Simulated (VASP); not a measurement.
Method: LDA (Ceperley-Alder, Perdew-Zunger), VASP's LDA PAW potentials (set 64) (plane waves; VASP 6.6.1).

Input for VASP

File KPOINTS:
```
kpoints
0
gamma
  3 3 3
```

File POSCAR:
```
MnTlCl3
1.0
  5.0692700000   0.0000000000   0.0000000000
  0.0000000000   5.0692700000   0.0000000000
  0.0000000000   0.0000000000   5.0692700000
Mn Tl Cl
1 1 3
Cartesian
  2.5354511525   2.5749052809   2.5704088384
 -0.0297920998  -0.0422523655  -0.0030415620
  0.0421661879   2.5974432553   2.5650556893
  2.6405523274  -0.0757146167   2.5338441939
  2.4155274321   2.5495183767  -0.0623621595
```

**INCAR**
```
SYSTEM = MnTlCl3
PREC = Accurate
ENCUT = 300
EDIFF = 1E-6
NELM = 100
ALGO = Normal
LREAL = .FALSE.
LASPH = .TRUE.
ISMEAR = -1
SIGMA = 0.02
LMAXMIX = 4
LWAVE = .FALSE.
LCHARG = .FALSE.
ISIF = 3
ISPIN = 2
LORBIT = 11
IBRION = 2
NSW = 50
EDIFFG = -0.01
```

POTCAR, in this order: Mn_pv Tl_d Cl (LDA.64 set). Program: vasp_std. The INCAR's line for the spin-polarised start is left out here.

At this cut-off the stress carries a Pulay error, which pulls relaxed volumes low. Energy and stress use the plane-wave basis of the starting cell. The run has a spin-polarised start. Other spin orders were not tried in this run.

### Question
What does the run give for the energy per atom (σ→0), cell moment, volume per atom?

### Answer

energy per atom (σ→0): -4.812 eV/atom
cell moment: 5.00 μB
volume per atom: 22.82 Å^3/atom

OSZICAR:
```
...
DAV:   1    -0.240647632180E+02   -0.37726E-02   -0.10204E-01  1704   0.259E+00    0.475E-01
DAV:   2    -0.240616319194E+02    0.31313E-02   -0.10646E-02  1686   0.103E+00    0.358E-01
DAV:   3    -0.240613553099E+02    0.27661E-03   -0.76580E-04  1812   0.184E-01    0.135E-01
DAV:   4    -0.240611970883E+02    0.15822E-03   -0.23784E-04  1834   0.901E-02    0.681E-02
DAV:   5    -0.240611598662E+02    0.37222E-04   -0.39751E-05  1870   0.546E-02    0.335E-02
DAV:   6    -0.240611552242E+02    0.46419E-05   -0.10350E-05  1864   0.235E-02    0.112E-02
DAV:   7    -0.240611552294E+02   -0.51468E-08   -0.80710E-07   992   0.783E-03
  14 F= -.24061155E+02 E0= -.24061155E+02  d E =-.165178E-03  mag=     5.0000
```

The structure comes from a computed database's MnTlCl3 entry; how it stands against other phases isn't given here. In the starting cell atoms are displaced from their ideal sites. This run relaxes it. The k-mesh is coarse (spacing up to 0.43 per Å, 2π included), so the numbers may not be converged in it. The run is one of a series of settings (EDIFFG = -0.01, IBRION = 2, ISIF = 3, NSW = 50 against the base run), some of them coarse on purpose.
